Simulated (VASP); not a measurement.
These are PBE GGA, VASP's PBE PAW potentials (set 64) (plane waves; VASP) settings.

VASP ran on this input.

INCAR:
```
# general
SYSTEM  = Cr2Se3
PREC    = Accurate
ENCUT   = 400
LREAL   = .False.
LASPH   = .True.

# electronic loop
EDIFF   = 1E-6
NELM    = 100
ALGO    = Normal
LMAXMIX = 4

# smearing
ISMEAR  = 0
SIGMA   = 0.05

# functional
GGA     = PE

# spin
ISPIN   = 2
MAGMOM  = 2*3.0 3*0.0

# ions
ISIF    = 2

# output
LWAVE   = .False.
LCHARG  = .False.
LORBIT  = 10
```

KPOINTS:
```
Automatic mesh
0
Gamma
5 5 3
0 0 0
```

### POSCAR
```
Cr2Se3
4.1278610
  1.0000000000   0.0000000000   0.0000000000
 -0.4999998789   0.8660252853   0.0000000000
  0.0000000000   0.0000000000   1.5581513040
Cr Se
2 3
Cart
 -0.0000004192   0.5773504788   0.3843959267
  0.5000005404   0.2886748064   1.1737553773
  0.0000000000   0.0000000000   0.0000000000
 -0.0000004192   0.5773504788   1.0081238937
  0.5000005404   0.2886748064   0.5500274103
```

POTCAR, in this order: Cr_pv Se (PBE.64 set). Program: vasp_std.

### Question
What will the output report for the number of irreducible k-points (NKPTS), number of bands (NBANDS), largest plane-wave count, number of space-group operations, FFT grid (NGX, NGY, NGZ)?

### Answer

```
Item                                          Result
--------------------------------------  ------------
number of irreducible k-points (NKPTS)            12
number of bands (NBANDS)                          28
largest plane-wave count                        1737
number of space-group operations                  12
FFT grid (NGX, NGY, NGZ)                28 × 28 × 42
```

The structure was generated: Cr2Se3 was put into the A-La2O3 type (P-3m1), which need not be its known phase. The cell was not relaxed at this level. The k-mesh is coarse (spacing up to 0.35 per Å, 2π included), so energies from this run may not be converged in it; the counts above simply follow from the input.
